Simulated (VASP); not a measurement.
# GaAs (F-43m) in VASP: vibrations by perturbation theory with PBE

Aim: the vibrations by perturbation theory of GaAs with PBE.

All numbers are computed with VASP 6.6.1; they aren't measurements. Logs are shortened: lines on timing, memory, paths and dates and some standing lists are left out, and cuts for length are marked.

### 1 The cell of the first run

Symmetry: F-43m, No. 216, cubic system. The conventional cell has a = 5.653 Å, b = 5.653 Å, c = 5.653 Å, α = 90.00°, β = 90.00°, γ = 90.00°. Within 3.2 Å of Ga (site symmetry -43m) lie 4 As at 2.45 Å. As (site symmetry -43m) has 4 Ga at 2.45 Å within 3.2 Å.

### 2 Vibrations by perturbation theory, PBE

The input, INCAR:

```
SYSTEM = GaAs
  PREC = Accurate
  ENCUT = 500
  EDIFF = 1E-8
  ISMEAR = 0
  SIGMA = 0.02
  LREAL = .FALSE.
  LASPH = .TRUE.
  NELM = 120
  ALGO = Normal
  ISIF = 2
  LWAVE = .FALSE.
  LCHARG = .FALSE.
  GGA = PE
  IBRION = 8
  NSW = 1
  GGA_COMPAT = .FALSE.
```

The input, KPOINTS:

```
Automatic mesh
0
G
  128 2 2
  0 0 0
```

The input, POSCAR:

```
GaAs
1.0
    0.0000000000      2.8265000000      2.8265000000
    2.8265000000      0.0000000000      2.8265000000
    2.8265000000      2.8265000000      0.0000000000
Ga As
1 1
Direct
    0.0000000000      0.0000000000      0.0000000000
    0.2500000000      0.2500000000      0.2500000000
```

Potentials or basis: VASP PAW PBE potentials, release 64 (Ga_d, As).

Run with:

```bash
$ cat potpaw_PBE.64/Ga_d/POTCAR potpaw_PBE.64/As/POTCAR > POTCAR
$ mpirun -np 1 vasp_std > vasp.out
```

OUTCAR:

```text
SYSTEM = GaAs
   PREC = Accurate
   ENCUT = 500
   EDIFF = 1E-8
   ISMEAR = 0
   LREAL = .FALSE.
   LASPH = .TRUE.
   NELM = 120
   ISIF = 2
   GGA = PE
   IBRION = 8
   NSW = 1

 ion  position               nearest neighbor table
   1  0.000  0.000  0.000-   2 2.45   2 2.45   2 2.45   2 2.45
   2  0.250  0.250  0.250-   1 2.45   1 2.45   1 2.45   1 2.45

  LATTYP: Found a face centered cubic cell.
 ALAT       =     5.6530000000

  Lattice vectors:

 A1 = (   0.0000000000,   2.8265000000,   2.8265000000)
 A2 = (   2.8265000000,   0.0000000000,   2.8265000000)
 A3 = (   2.8265000000,   2.8265000000,   0.0000000000)

Analysis of symmetry for initial positions (statically):
=====================================================================
 Subroutine PRICEL returns:
 Original cell was already a primitive cell.

 Routine SETGRP: Setting up the symmetry group for a
 face centered cubic supercell.

 Subroutine GETGRP returns: Found 24 space group operations
 (whereof 24 operations were pure point group operations)
 out of a pool of 48 trial point group operations.

The static configuration has the point symmetry T_d .

Analysis of symmetry for dynamics (positions and initial velocities):
=====================================================================
 Subroutine PRICEL returns:
 Original cell was already a primitive cell.

 Routine SETGRP: Setting up the symmetry group for a
 face centered cubic supercell.

 Subroutine GETGRP returns: Found 24 space group operations
 (whereof 24 operations were pure point group operations)
 out of a pool of 48 trial point group operations.

The dynamic configuration has the point symmetry T_d .

 Subroutine INISYM returns: Found 24 space group operations
 (whereof 24 operations are pure point group operations),
 and found     1 'primitive' translations

[... 568 lines left out ...]
  external PRESSURE =      72.1870496 kB  Pullay stress =       0.0000000 kB

 VOLUME and BASIS-vectors are now :
 -----------------------------------------------------------------------------
  energy-cutoff  :      500.00
  volume of cell :       45.16
      direct lattice vectors                 reciprocal lattice vectors
     0.000000000  2.826500000  2.826500000    -0.176897223  0.176897223  0.176897223
     2.826500000  0.000000000  2.826500000     0.176897223 -0.176897223  0.176897223
     2.826500000  2.826500000  0.000000000     0.176897223  0.176897223 -0.176897223

 POSITION                                       TOTAL-FORCE (eV/Angst)
 -----------------------------------------------------------------------------------
      0.00000      0.00000      0.00000        -0.000000      0.000000     -0.000000
      1.41325      1.41325      1.41325         0.000000     -0.000000      0.000000
 -----------------------------------------------------------------------------------
    total drift:                               -0.000000     -0.000000      0.000000

  FREE ENERGIE OF THE ION-ELECTRON SYSTEM (eV)
  ---------------------------------------------------
  free  energy   TOTEN  =        -7.1107067732 eV

  energy  without entropy=       -7.1107067732  energy(sigma->0) =       -7.11070677

[... ionic steps 2 to 3 ...]

--------------------------------------- Ionic step        4  -------------------------------------------

------------------------ aborting loop because EDIFF is reached ----------------------------------------

[... ionic steps 5 to 6 ...]

--------------------------------------- Ionic step        7  -------------------------------------------

 Free energy of the ion-electron system (eV)
  ---------------------------------------------------
  ---------------------------------------------------
  free energy    TOTEN  =        -0.04518392 eV

  energy without entropy =       -0.04518392

------------------------ aborting loop because EDIFF is reached ----------------------------------------

 INTERNAL STRAIN TENSOR  FOR ION    2  DIRECTION 1   (eV/Angst):
 -----------------------------------------------------------------------------
     1.50158  0.00000  0.00000
    -0.00000  0.40445 -7.60642
     0.00000 -7.60642  0.40445

 INTERNAL STRAIN TENSOR FOR ION    2 for displacements in x,y,z  (eV/Angst):
          X           Y           Z          XY          YZ          ZX
  --------------------------------------------------------------------------------
  x     0.00000     0.00000     0.00000    -0.00000    -7.60642     0.00000
  y     0.00000     0.00000     0.00000     0.00000    -0.00000    -7.60642
  z     0.00000     0.00000     0.00000    -7.60642     0.00000    -0.00000

 SECOND DERIVATIVES (NOT SYMMETRIZED)
 ------------------------------------
               1X          1Y          1Z          2X          2Y          2Z
  1X    -9.749181    0.000000   -0.000000    9.749181   -0.000000    0.000000
  1Y     0.000000   -9.749181    0.000000   -0.000000    9.749181   -0.000000
  1Z    -0.000000    0.000000   -9.749181    0.000000   -0.000000    9.749181
  2X     9.797803    0.000000   -0.000000   -9.797803   -0.000000    0.000000
  2Y     0.000000    9.797803    0.000000   -0.000000   -9.797803   -0.000000
  2Z    -0.000000    0.000000    9.797803    0.000000   -0.000000   -9.797803

 Eigenvectors and eigenvalues of the dynamical matrix
 ----------------------------------------------------

   1 f  =    8.132340 THz    51.097000 2PiTHz  271.265667 cm-1    33.632641 meV
             X         Y         Z           dx          dy          dz
      0.000000  0.000000  0.000000     0.718839    0.000000    0.000000
      1.413250  1.413250  1.413250    -0.695177    0.000000    0.000000
[... 21 lines left out ...]
   6 f/i=    0.010109 THz     0.063515 2PiTHz    0.337191 cm-1     0.041806 meV
             X         Y         Z           dx          dy          dz
      0.000000  0.000000  0.000000     0.539030    0.291737    0.328035
      1.413250  1.413250  1.413250     0.557377    0.301667    0.339200

--------------------------------------------------------------------------------------------------------

 ELASTIC MODULI CONTR FROM IONIC RELAXATION (kBar)
 Direction    XX          YY          ZZ          XY          YZ          ZX
 --------------------------------------------------------------------------------
 XX          -0.0000      0.0000      0.0000     -0.0000      0.0000      0.0000
 YY           0.0000     -0.0000     -0.0000     -0.0000     -0.0000      0.0000
 ZZ           0.0000     -0.0000     -0.0000      0.0000     -0.0000      0.0000
 XY          -0.0000     -0.0000      0.0000   -207.4403      0.0000     -0.0000
 YZ           0.0000     -0.0000     -0.0000      0.0000   -207.4403     -0.0000
 ZX           0.0000      0.0000      0.0000     -0.0000     -0.0000   -207.4403
 --------------------------------------------------------------------------------
```

Wall time 9.1 min (1 thread of Oxide Virtual Turin-like, shared host); peak memory 0.38 GiB.

What came out:

* Highest phonon frequency at Γ, LO-TO splitting left out: 271 cm⁻¹

Phonon frequencies in cm⁻¹ (negative: imaginary):
```
              q point        frequencies
(0.000, 0.000, 0.000)  0 0 0 271 271 271
```

Caveat: the k points lie up to 0.91 Å⁻¹ apart, too coarse for converged energies, forces and pressures; the cell stands under pressure or tension, which shifts response properties.
